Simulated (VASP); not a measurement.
# ZrCo2P17 in VASP: notebook, part 2 of 2

VASP 6.6.1.

### Step 5. Single point, PBE

File INCAR:

```
SYSTEM = ZrCo2P17
  ALGO = Normal
  EDIFF = 1E-7
  ENCUT = 520
  GGA = PE
  ISIF = 2
  ISMEAR = -1
  ISYM = 0
  LASPH = .True.
  LCHARG = .False.
  LREAL = Auto
  LWAVE = .False.
  NBANDS = 74
  NELM = 100
  PREC = Accurate
  SIGMA = 0.0913
```

File KPOINTS:

```
Automatic mesh
0
Gamma
  1 1 1
  0.25 0.25 0.25
```

File POSCAR:

```
ZrCo2P17
1.0
    6.2302900000     -0.0420620000     -0.1372180000
   -0.0420620000      6.5845580000     -0.0758190000
   -0.1372180000     -0.0758190000      6.5099230000
P Co Zr
17 2 1
Direct
    0.0892575671      0.8905456155      0.0722893378
    0.3607367326      0.0895399748      0.0756914336
    0.5101604678      0.7124012555      0.7561299496
    0.1632815379      0.9000938894      0.6234647299
    0.6821361701      0.8813086376      0.5201180261
    0.8627272717      0.0624146221      0.2538501492
    0.5976446969      0.4008558048      0.4042544123
    0.3722524582      0.7750051235      0.3320737974
    0.6692883756      0.8409625283      0.0344496164
    0.5234123598      0.2624513594      0.8367747816
    0.1400981887      0.3564589470      0.2760495561
    0.4306410050      0.5328468143      0.1066240891
    0.4037251744      0.1346975520      0.5090459587
    0.8566684062      0.0451066579      0.7732391408
    0.9312531903      0.4971860784      0.6693203363
    0.9620136730      0.6926844887      0.4077997908
    0.1550550446      0.3265003872      0.8717051301
    0.1778206275      0.6558744706      0.8406600105
    1.0630130337      0.2128972189      0.5644710662
    0.8162241878      0.4470538341      0.0710359900
```

Potentials or basis: VASP PAW PBE potentials, release 64 (P, Co, Zr_sv).

Launch:

```console
cat potpaw_PBE.64/P/POTCAR potpaw_PBE.64/Co/POTCAR potpaw_PBE.64/Zr_sv/POTCAR > POTCAR
mpirun -np 1 vasp_std > vasp.out
```

OUTCAR:

```text
SYSTEM = ZrCo2P17
   EDIFF = 1E-7
   ENCUT = 520
   GGA = PE
   ISIF = 2
   ISMEAR = -1
   ISYM = 0
   LASPH = .True.
   LREAL = Auto
   NELM = 100
   PREC = Accurate

 ion  position               nearest neighbor table
   1  0.089  0.891  0.072-   2 2.13   6 2.19  18 2.23   8 2.53  14 2.61   9 2.63  16 2.71  20 3.36

   2  0.361  0.090  0.076-   1 2.13  10 2.22  17 2.42   9 2.56  11 2.61   8 2.69  13 2.83  12 2.95

   3  0.510  0.712  0.756-   9 2.18  18 2.20   5 2.22   4 2.63  12 2.66   8 2.90  20 3.29
   4  0.163  0.900  0.623-  18 2.17  19 2.20  16 2.26  13 2.30  14 2.38   8 2.48   3 2.63
   5  0.682  0.881  0.520-  14 2.19   3 2.22  16 2.29   8 2.33  13 2.42   6 2.43
   6  0.863  0.062  0.254-   1 2.19   9 2.31   5 2.43  19 2.51  11 2.58  16 2.72  20 2.84
   7  0.598  0.401  0.404-  13 2.25  12 2.35  20 2.63  15 2.70   8 2.89  11 2.95  16 2.95
   8  0.372  0.775  0.332-  12 2.19   5 2.33   4 2.48   1 2.53  13 2.61  16 2.68   2 2.69   9 2.77
                             7 2.89   3 2.90
   9  0.669  0.841  0.034-   3 2.18   6 2.31  14 2.51   2 2.56  12 2.56   1 2.63  20 2.77   8 2.77
[... 10 lines left out ...]
  15  0.931  0.497  0.669-  18 2.11  19 2.16  16 2.17  17 2.21   7 2.70  20 2.77
  16  0.962  0.693  0.408-  15 2.17   4 2.26   5 2.29  11 2.63   8 2.68   1 2.71   6 2.72  20 2.81
                             7 2.95
  17  0.155  0.327  0.872-  19 2.17  18 2.19  15 2.21  10 2.36   2 2.42  12 2.60  11 2.64  20 2.65
                            14 2.66
  18  0.178  0.656  0.841-  15 2.11   4 2.17  17 2.19   3 2.20   1 2.23  12 2.45  20 3.09
  19  0.063  0.213  0.564-  15 2.16  17 2.17  11 2.19   4 2.20  14 2.21  13 2.23   6 2.51
  20  0.816  0.447  0.071-  11 2.46  12 2.49  10 2.60   7 2.63  17 2.65  15 2.77   9 2.77  16 2.81
                             6 2.84  18 3.09  14 3.26   3 3.29   1 3.36

IMPORTANT INFORMATION: All symmetrisations will be switched off!
NOSYMM: (Re-)initialisation of all symmetry stuff for point group C_1.

----------------------------------------------------------------------------------------

                                     Primitive cell

  volume of cell :     266.8890

  direct lattice vectors                    reciprocal lattice vectors
     6.230290000 -0.042062000 -0.137218000     0.160588186  0.001064953  0.003397326
    -0.042062000  6.584558000 -0.075819000     0.001064953  0.151897914  0.001791554
[... 128 lines left out ...]
 non-spin polarized calculation
  energy-cutoff  :      520.00
  volume of cell :      266.89
 maximum number of plane-waves:      7180
 NGX is ok and might be reduce to    48
   NGX = 23   NGY = 25   NGZ = 25

 number of electron     115.0000002 magnetization

 Free energy of the ion-electron system (eV)
  ---------------------------------------------------
  ext. energy  EPLUGINS =         0.00000000
  ---------------------------------------------------
  free energy    TOTEN  =      -109.15939101 eV

  energy without entropy =     -108.97774257  energy(sigma->0) =     -109.06856679

 E-fermi :  10.9872     XC(G=0): -11.8248

 val. band max:       10.5661045907   @ k =   0.2500   0.2500   0.2500
 cond. band min:      11.0037035535   @ k =   0.2500   0.2500   0.2500
 fundamental gap:      0.4375989628
 Fermi energy:        10.9872424596

 k-point     1 :       0.2500    0.2500    0.2500
  band No.  band energies     occupation
      1     -37.7934      2.00000
      2     -16.1333      2.00000
      3     -15.9835      2.00000
      4     -15.9548      2.00000
      5      -5.6585      2.00000
      6      -4.5792      2.00000
[... 61 lines left out ...]
     68      13.2404      0.00000
     69      13.4080      0.00000
 [bands above 69 left out]

------------------------ aborting loop because EDIFF is reached ----------------------------------------

  FORCE on cell =-STRESS in cart. coord.  units (eV):
  Direction    XX          YY          ZZ          XY          YZ          ZX
  --------------------------------------------------------------------------------------
  -------------------------------------------------------------------------------------
  Total       30.7559237     34.4610218     31.3119224      4.7169659     -0.9156964     13.6169123
  in kB      184.6327403    206.8750382    187.9704899     28.3167024     -5.4970724     81.7445075
  external PRESSURE =     193.1594228 kB  Pullay stress =       0.0000000 kB

 VOLUME and BASIS-vectors are now :
 -----------------------------------------------------------------------------
  energy-cutoff  :      520.00
  volume of cell :      266.89
      direct lattice vectors                 reciprocal lattice vectors
     6.230290000 -0.042062000 -0.137218000     0.160588186  0.001064953  0.003397326
    -0.042062000  6.584558000 -0.075819000     0.001064953  0.151897914  0.001791554
    -0.137218000 -0.075819000  6.509923000     0.003397326  0.001791554  0.153704123

 POSITION                                       TOTAL-FORCE (eV/Angst)
 -----------------------------------------------------------------------------------
      0.50872      5.85461      0.39083         0.561328     -0.925816     -1.544362
      2.23334      0.56867      0.43646         1.087591     -0.526058      0.845928
      3.04473      4.61206      4.79833        -0.070390     -1.138344      0.198014
      0.89388      5.87258      3.96806        -0.198512     -1.625163     -0.438517
      4.14147      5.73490      3.22551        -0.780645     -0.118905      0.452695
      5.33758      0.35544      1.52943         0.104014      2.627193      0.331408
[... 12 lines left out ...]
      0.30618      1.35639      3.64987         0.109090     -1.139752     -1.798855
      5.05676      2.90393      0.31654        -0.257332      0.724550     -1.377499
 -----------------------------------------------------------------------------------
    total drift:                               -0.002152      0.000337     -0.005199

  FREE ENERGIE OF THE ION-ELECTRON SYSTEM (eV)
  ---------------------------------------------------
  free  energy   TOTEN  =      -109.1593910089 eV

  energy  without entropy=     -108.9777425664  energy(sigma->0) =     -109.06856679
```

It took 46 s on 1 thread of Intel Xeon 6975P-C (Granite Rapids), shared host; peak memory 0.33 GiB.

What came out:

```yaml
Free_energy: -109.1594 eV
Pressure: 19.3 GPa
Largest_force: 2.650 eV/Å
Band_gap_on_the_k_mesh: zero (an odd number of electrons rules out a gap without spin polarisation)
```

Forces in eV/Å, atoms in the order of the input:
```
P    0.561 -0.926 -1.544
P    1.088 -0.526  0.846
P   -0.070 -1.138  0.198
P   -0.199 -1.625 -0.439
P   -0.781 -0.119  0.453
P    0.104  2.627  0.331
P    1.083  0.409  1.238
P   -0.581 -0.081 -0.273
P   -1.199 -0.582  0.019
P    0.128 -0.367 -1.190
P    0.889 -0.055  0.575
P   -1.317  1.025  1.218
P    0.965  0.776  0.288
P   -0.195  0.784  1.121
P   -1.431  0.348 -1.141
P   -0.083 -0.993 -0.087
P    0.466 -0.264  0.142
Co   0.720  1.123  1.420
Co   0.109 -1.140 -1.799
Zr  -0.257  0.725 -1.377
```

Stress tensor (GPa, compression positive):
```
18.46  2.83  8.17
 2.83 20.69 -0.55
 8.17 -0.55 18.80
```

Levels at points of the mesh, in eV from the Fermi level:
| k point | band 54 | band 55 | band 56 | band 57 | band 58 | band 59 | band 60 | band 61 |
| --- | --- | --- | --- | --- | --- | --- | --- | --- |
| (0.25, 0.25, 0.25) | -1.02 | -0.83 | -0.62 | -0.42 | 0.02 | 0.27 | 0.45 | 0.75 |

Caveat: the k points lie up to 1.01 Å⁻¹ apart, too coarse for converged energies and pressures of a metal; the atoms stand as in a frame of molecular dynamics; the run has no spin polarisation.

### Step 6. Summary

```tsv
cell	smearing	gap on the mesh (eV)	pressure (GPa)	largest force (eV/Å)
as given, atomic positions A	fermi-dirac 0.1267 eV	none	21.3	4.57
as given, atomic positions B	fermi-dirac 0.1267 eV	none	18.9	2.24
as given, atomic positions C	fermi-dirac 0.1267 eV	none	20.9	3.44
as given, atomic positions D	fermi-dirac 0.0913 eV	none	19.3	2.65
```

Alike in all rows: task single point; level PBE; potentials or basis VASP PAW PBE potentials, release 64 (P, Co, Zr_sv); no spin polarisation; k mesh 1 × 1 × 1, shifted; cutoff (eV) 520.

Caveats: all runs use coarse meshes; the atoms stand as in a frame of molecular dynamics; the run has no spin polarisation.

Absolute energies hang on the potentials; compare differences alone.
